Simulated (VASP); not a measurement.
# TlAgBr3 (P4/mbm) in VASP: single point with PBE

Aim: the single point of TlAgBr3 with PBE.

All numbers are computed with VASP 6.6.1; they aren't measurements. Logs are shortened: lines on timing, memory, paths and dates and some standing lists are left out, and cuts for length are marked.

### Step 1. The cell of the first run

The structure is tetragonal, space group P4/mbm (No. 127). The conventional cell has a = 7.523 Å, b = 7.523 Å, c = 5.491 Å, α = 90.00°, β = 90.00°, γ = 90.00°. Within 4.7 Å of Tl (site symmetry mmm) lie 12 Br at 3.50 to 4.17 Å and 8 Ag at 4.66 Å. Within 3.6 Å of Ag (site symmetry 4/m) lie 6 Br at 2.70 to 2.75 Å. Br (site symmetry m2m) has 2 Ag at 2.70 Å and 2 Tl at 3.50 Å within 3.6 Å. Within 3.6 Å of Br (site symmetry 4/m) lie 2 Ag at 2.75 Å.

### Step 2. Single point, PBE, collinear spin

The input, INCAR:

```
PREC = Accurate
ENCUT = 500
EDIFF = 1E-6
ISMEAR = 0
SIGMA = 0.1
LREAL = False
LASPH = True
NELM = 200
ALGO = Normal
ISIF = 2
LWAVE = False
LCHARG = False
ISPIN = 2
MAGMOM = 0 0 1 1 0 0 0 0 0 0
LORBIT = 11
LMAXMIX = 4
GGA = PE
NBANDS = 60
GGA_COMPAT = False
```

The input, KPOINTS:

```
Automatic mesh
0
Gamma
  2 2 4
```

The input, POSCAR:

```
TlAgBr3
1.0
    7.5229861000      0.0000000000      0.0000000000
    0.0000000000      7.5229861000      0.0000000000
    0.0000000000      0.0000000000      5.4905031000
Tl Ag Br
2 2 6
Direct
    0.5000000000      0.0000000000      0.0000000000
    0.0000000000      0.5000000000      0.0000000000
    0.0000000000      0.0000000000      0.5000000000
    0.5000000000      0.5000000000      0.5000000000
    0.2952470000      0.2047530000      0.5000000000
    0.2047530000      0.7047530000      0.5000000000
    0.0000000000      0.0000000000      0.0000000000
    0.7047530000      0.7952470000      0.5000000000
    0.7952470000      0.2952470000      0.5000000000
    0.5000000000      0.5000000000      0.0000000000
```

Potentials or basis: VASP PAW PBE potentials, release 64 (Tl_d, Ag, Br).

On the command line:

```bash
$ cat potpaw_PBE.64/Tl_d/POTCAR potpaw_PBE.64/Ag/POTCAR potpaw_PBE.64/Br/POTCAR > POTCAR
$ mpirun -np 1 vasp_std > vasp.out
```

OUTCAR:

```text
PREC = Accurate
   ENCUT = 500
   EDIFF = 1E-6
   ISMEAR = 0
   LREAL = False
   LASPH = True
   NELM = 200
   ISIF = 2
   ISPIN = 2
   LORBIT = 11
   GGA = PE

 ion  position               nearest neighbor table
   1  0.500  0.000  0.000-
   2  0.000  0.500  0.000-
   3  0.000  0.000  0.500-   5 2.70   6 2.70   8 2.70   9 2.70   7 2.75   7 2.75
   4  0.500  0.500  0.500-   5 2.70   6 2.70   8 2.70   9 2.70  10 2.75  10 2.75
   5  0.295  0.205  0.500-   3 2.70   4 2.70
   6  0.205  0.705  0.500-   3 2.70   4 2.70
   7  0.000  0.000  0.000-   3 2.75   3 2.75
   8  0.705  0.795  0.500-   3 2.70   4 2.70
   9  0.795  0.295  0.500-   3 2.70   4 2.70
  10  0.500  0.500  0.000-   4 2.75   4 2.75

  LATTYP: Found a simple tetragonal cell.
 ALAT       =     7.5229861000
 C/A-ratio  =     0.7298302864

  Lattice vectors:

 A1 = (   7.5229861000,   0.0000000000,   0.0000000000)
 A2 = (   0.0000000000,   7.5229861000,   0.0000000000)
 A3 = (   0.0000000000,   0.0000000000,   5.4905031000)

Analysis of symmetry for initial positions (statically):
=====================================================================
 Subroutine PRICEL returns:
 Original cell was already a primitive cell.

 Routine SETGRP: Setting up the symmetry group for a
 simple tetragonal supercell.

 Subroutine GETGRP returns: Found 16 space group operations
 (whereof  8 operations were pure point group operations)
 out of a pool of 16 trial point group operations.

The static configuration has the point symmetry C_4h.
 The point group associated with its full space group is D_4h.

Analysis of symmetry for dynamics (positions and initial velocities):
=====================================================================
 Subroutine PRICEL returns:
 Original cell was already a primitive cell.

 Routine SETGRP: Setting up the symmetry group for a
 simple tetragonal supercell.

 Subroutine GETGRP returns: Found 16 space group operations
 (whereof  8 operations were pure point group operations)
 out of a pool of 16 trial point group operations.

The dynamic configuration has the point symmetry C_4h.
 The point group associated with its full space group is D_4h.

[... 158 lines left out ...]
  ext. energy  EPLUGINS =         0.00000000
  ---------------------------------------------------
  free energy    TOTEN  =       -24.69750503 eV

  energy without entropy =      -24.67761090  energy(sigma->0) =      -24.68755797

 E-fermi :   1.2432     XC(G=0):  -8.6164

 val. band max:        1.1573633198   @ k =   0.5000   0.0000   0.0000
 cond. band min:       1.3832754430   @ k =   0.5000   0.5000   0.2500
 fundamental gap:      0.2259121232
 Fermi energy:         1.2432156739

 spin component 1

 k-point     1 :       0.0000    0.0000    0.0000
  band No.  band energies     occupation
      1     -12.7127      1.00000
      2     -12.3001      1.00000
      3     -12.2502      1.00000
      4     -12.2502      1.00000
      5     -12.1681      1.00000
      6     -12.1389      1.00000
[... 529 lines left out ...]
     56       8.4423      0.00000
     57       8.6811      0.00000
 Fermi energy:         1.2432156739

 spin component 2

 k-point     1 :       0.0000    0.0000    0.0000
  band No.  band energies     occupation
      1     -12.7127      1.00000
      2     -12.3001      1.00000
      3     -12.2502      1.00000
      4     -12.2502      1.00000
      5     -12.1681      1.00000
      6     -12.1389      1.00000
[... 529 lines left out ...]
     56       8.4423      0.00000
     57       8.6811      0.00000
 [bands above 57 left out]

------------------------ aborting loop because EDIFF is reached ----------------------------------------

  FORCE on cell =-STRESS in cart. coord.  units (eV):
  Direction    XX          YY          ZZ          XY          YZ          ZX
  --------------------------------------------------------------------------------------
  -------------------------------------------------------------------------------------
  Total        0.5656439      0.5656439     -0.7668123      0.0000000     -0.0000000      0.0000000
  in kB        2.9164934      2.9164934     -3.9537300      0.0000000     -0.0000000      0.0000000
  external PRESSURE =       0.6264189 kB  Pullay stress =       0.0000000 kB

 VOLUME and BASIS-vectors are now :
 -----------------------------------------------------------------------------
  energy-cutoff  :      500.00
  volume of cell :      310.74
      direct lattice vectors                 reciprocal lattice vectors
     7.522986100  0.000000000  0.000000000     0.132925940  0.000000000  0.000000000
     0.000000000  7.522986100  0.000000000     0.000000000  0.132925940  0.000000000
     0.000000000  0.000000000  5.490503100     0.000000000  0.000000000  0.182132672

 POSITION                                       TOTAL-FORCE (eV/Angst)
 -----------------------------------------------------------------------------------
      3.76149      0.00000      0.00000         0.000000     -0.000000     -0.000000
      0.00000      3.76149      0.00000         0.000000     -0.000000     -0.000000
      0.00000      0.00000      2.74525         0.000000     -0.000000     -0.000000
      3.76149      3.76149      2.74525         0.000000     -0.000000     -0.000000
      2.22114      1.54035      2.74525         0.044231     -0.044231      0.000000
      1.54035      5.30185      2.74525        -0.044231     -0.044231     -0.000000
      0.00000      0.00000      0.00000         0.000000     -0.000000     -0.000000
      5.30185      5.98263      2.74525        -0.044231      0.044231     -0.000000
      5.98263      2.22114      2.74525         0.044231      0.044231      0.000000
      3.76149      3.76149      0.00000         0.000000     -0.000000     -0.000000
 -----------------------------------------------------------------------------------
    total drift:                                0.000000      0.000000      0.000000

  FREE ENERGIE OF THE ION-ELECTRON SYSTEM (eV)
  ---------------------------------------------------
  free  energy   TOTEN  =       -24.6975050316 eV

  energy  without entropy=      -24.6776109035  energy(sigma->0) =      -24.68755797

 total charge

# of ion       s       p       d       tot
------------------------------------------
    1        1.319   0.083   9.668  11.070
    2        1.319   0.083   9.668  11.070
    3        0.297   0.246   9.149   9.692
    4        0.297   0.246   9.149   9.692
    5        1.617   3.195   0.016   4.828
    6        1.617   3.195   0.016   4.828
    7        1.617   3.188   0.014   4.819
    8        1.617   3.195   0.016   4.828
    9        1.617   3.195   0.016   4.828
   10        1.617   3.188   0.014   4.819
--------------------------------------------------
tot         12.935  19.815  37.725  70.475

 magnetization (x)

# of ion       s       p       d       tot
------------------------------------------
    1        0.000  -0.000   0.000   0.000
    2        0.000  -0.000   0.000   0.000
    3       -0.000  -0.000  -0.000  -0.000
    4       -0.000  -0.000  -0.000  -0.000
    5       -0.000  -0.000   0.000  -0.000
    6       -0.000  -0.000   0.000  -0.000
    7       -0.000   0.000   0.000   0.000
    8       -0.000  -0.000   0.000  -0.000
    9       -0.000  -0.000   0.000  -0.000
   10       -0.000   0.000   0.000   0.000
--------------------------------------------------
tot         -0.000  -0.000  -0.000  -0.000
```

OSZICAR:

```text
N       E                     dE             d eps       ncg     rms          rms(c)
DAV:   1     0.556612882710E+03    0.55661E+03   -0.40509E+04  2160   0.128E+03
DAV:   2     0.134905032852E+02   -0.54312E+03   -0.52078E+03  2524   0.268E+02
DAV:   3    -0.261127599497E+02   -0.39603E+02   -0.39089E+02  2484   0.666E+01
DAV:   4    -0.266537791207E+02   -0.54102E+00   -0.54003E+00  2504   0.866E+00
DAV:   5    -0.266603013776E+02   -0.65223E-02   -0.65199E-02  2560   0.936E-01    0.130E+01
DAV:   6    -0.246958098549E+02    0.19645E+01   -0.72091E+00  2332   0.205E+01    0.103E+01
DAV:   7    -0.247223473964E+02   -0.26538E-01   -0.18883E+00  2392   0.567E+00    0.521E+00
DAV:   8    -0.246980848915E+02    0.24263E-01   -0.16741E-01  2328   0.200E+00    0.159E+00
DAV:   9    -0.246956776110E+02    0.24073E-02   -0.29529E-02  2388   0.977E-01    0.667E-01
DAV:  10    -0.246967434820E+02   -0.10659E-02   -0.38440E-03  2464   0.242E-01    0.202E-01
DAV:  11    -0.246972735518E+02   -0.53007E-03   -0.62773E-04  2376   0.112E-01    0.111E-01
DAV:  12    -0.246974482248E+02   -0.17467E-03   -0.17862E-04  2368   0.577E-02    0.483E-02
DAV:  13    -0.246974940820E+02   -0.45857E-04   -0.53235E-05  2344   0.292E-02    0.167E-02
DAV:  14    -0.246975036400E+02   -0.95580E-05   -0.16490E-05  2356   0.142E-02    0.667E-03
DAV:  15    -0.246975047077E+02   -0.10677E-05   -0.12838E-06  1752   0.444E-03    0.366E-03
DAV:  16    -0.246975050316E+02   -0.32391E-06   -0.66820E-07  1536   0.304E-03
   1 F= -.24697505E+02 E0= -.24687558E+02  d E =-.198941E-01  mag=    -0.0003
```

stdout:

```text
POSCAR found type information on POSCAR TlAgBr
 POSCAR found :  3 types and      10 ions
 scaLAPACK will be used
 LDA part: xc-table for (Slater+PW92), standard interpolation
 POSCAR, INCAR and KPOINTS ok, starting setup
 FFT: planning ... GRIDC
 FFT: planning ... GRID_SOFT
 FFT: planning ... GRID
 WAVECAR not read
 entering main loop
```

Run time: 13 min. Hardware: 1 thread of Intel Xeon 8259CL, shared host; peak memory 0.57 GiB.

Results:

```yaml
Free_energy: -24.6975 eV
Pressure: 0.1 GPa
Largest_force: 0.063 eV/Å
Band_gap_on_the_k_mesh: zero (filled and empty bands overlap)
Net_moment: 0.00 μB per cell
Valence_electrons_inside_the_program's_atomic_spheres: Tl 11.07; Ag 9.69; Br 4.83, 4.82 (each value once)
```

Forces on the atoms (eV/Å):
```
Tl   0.000  0.000  0.000
Tl   0.000  0.000  0.000
Ag   0.000  0.000  0.000
Ag   0.000  0.000  0.000
Br   0.044 -0.044  0.000
Br  -0.044 -0.044  0.000
Br   0.000  0.000  0.000
Br  -0.044  0.044  0.000
Br   0.044  0.044  0.000
Br   0.000  0.000  0.000
```

Stress tensor (GPa, compression positive):
```
 0.29  0.00  0.00
 0.00  0.29  0.00
 0.00  0.00 -0.40
```

Levels at points of the mesh, in eV from the Fermi level:
Spin up:
| k point | band 42 | band 43 | band 44 | band 45 | band 46 | band 47 | band 48 | band 49 |
| --- | --- | --- | --- | --- | --- | --- | --- | --- |
| (0.00, 0.00, 0.00) | -0.91 | -0.78 | -0.78 | -0.54 | 0.95 | 2.62 | 4.22 | 4.54 |
| (0.50, 0.00, 0.00) | -0.89 | -0.60 | -0.60 | -0.09 | -0.09 | 3.92 | 3.92 | 4.18 |
| (0.50, 0.50, 0.00) | -0.85 | -0.62 | -0.62 | -0.54 | -0.54 | 3.27 | 3.27 | 4.43 |
| (0.00, 0.00, 0.50) | -0.36 | -0.36 | -0.36 | 0.87 | 0.96 | 3.95 | 4.79 | 4.79 |
| (0.50, 0.00, 0.50) | -0.47 | -0.26 | -0.26 | 0.29 | 0.29 | 4.14 | 4.14 | 4.64 |
| (0.50, 0.50, 0.50) | -0.62 | -0.26 | -0.26 | 0.87 | 0.87 | 3.80 | 3.80 | 4.65 |
Spin down:
```
           k point  band 42  band 43  band 44  band 45  band 46  band 47  band 48  band 49
(0.00, 0.00, 0.00)    -0.91    -0.78    -0.78    -0.54     0.95     2.62     4.22     4.54
(0.50, 0.00, 0.00)    -0.89    -0.60    -0.60    -0.09    -0.09     3.92     3.92     4.18
(0.50, 0.50, 0.00)    -0.85    -0.62    -0.62    -0.54    -0.54     3.27     3.27     4.43
(0.00, 0.00, 0.50)    -0.36    -0.36    -0.36     0.87     0.96     3.95     4.79     4.79
(0.50, 0.00, 0.50)    -0.47    -0.26    -0.26     0.29     0.29     4.14     4.14     4.64
(0.50, 0.50, 0.50)    -0.62    -0.26    -0.26     0.87     0.87     3.80     3.80     4.65
```

Caveat: the k points lie up to 0.42 Å⁻¹ apart, too coarse for converged energies and pressures of a metal; spin-orbit coupling is left out, which moves the levels of the heavy elements.

The gap in the log of VASP goes by the Fermi energy; the results here count the filled bands.